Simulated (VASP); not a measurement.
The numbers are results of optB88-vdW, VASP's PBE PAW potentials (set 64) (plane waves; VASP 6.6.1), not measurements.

VASP input:

**POSCAR**
```
Li2Se
1.0
  0.0000000000   2.9854506505   2.9854506505
  2.9854506505   0.0000000000   2.9854506505
  2.9854506505   2.9854506505   0.0000000000
Li Se
2 1
direct
  0.2500000000   0.2500000000   0.2500000000
  0.7500000000   0.7500000000   0.7500000000
  0.0000000000   1.0000000000   0.0000000000
```

**INCAR**
```
SYSTEM = Li2Se
PREC = Accurate; ENCUT = 520; LREAL = .False.
LASPH = .True.
EDIFF = 1E-6; NELM = 100; ALGO = Normal
LMAXMIX = 4
ISMEAR = 0; SIGMA = 0.05
GGA = BO; LUSE_VDW = .True.; AGGAC = 0.0
PARAM1 = 0.1833333333; PARAM2 = 0.22
IBRION = 2; NSW = 60; ISIF = 3
EDIFFG = -0.02
LWAVE = .False.; LCHARG = .False.
```

### KPOINTS
```
kpoints
0
gamma
  6 6 6
0 0 0
```

POTCAR, in this order: Li_sv Se (PBE.64 set). Program: vasp_std.

**Question.** Predict the energy per atom (σ→0), volume per atom, band gap (on the k-mesh).

**Answer.** 
| Item | Result |
|---|---|
| energy per atom (σ→0) | -2.633 eV/atom |
| band gap (on the k-mesh) | 3.04 eV |
| volume per atom | 17.84 Å^3/atom |

### OSZICAR
```
...
   1 F= -.78990740E+01 E0= -.78990740E+01  d E =-.789907E+01
       N       E                     dE             d eps       ncg     rms          rms(c)
DAV:   1    -0.790066035520E+01   -0.15857E-02   -0.21598E-02   328   0.106E+00    0.202E-01
DAV:   2    -0.789976942806E+01    0.89093E-03   -0.33606E-03   392   0.452E-01    0.111E-01
DAV:   3    -0.789958744563E+01    0.18198E-03   -0.68421E-04   342   0.156E-01    0.486E-02
DAV:   4    -0.789957998231E+01    0.74633E-05   -0.38218E-05   556   0.488E-02    0.170E-02
DAV:   5    -0.789957954681E+01    0.43549E-06   -0.83714E-06   614   0.280E-02
   2 F= -.78995795E+01 E0= -.78995795E+01  d E =-.505567E-03
```

The compound is Li2Se in the antifluorite structure. This run relaxes it. Symmetry was kept, so distortions that lower it aren't found. The start is the result of an earlier pass.
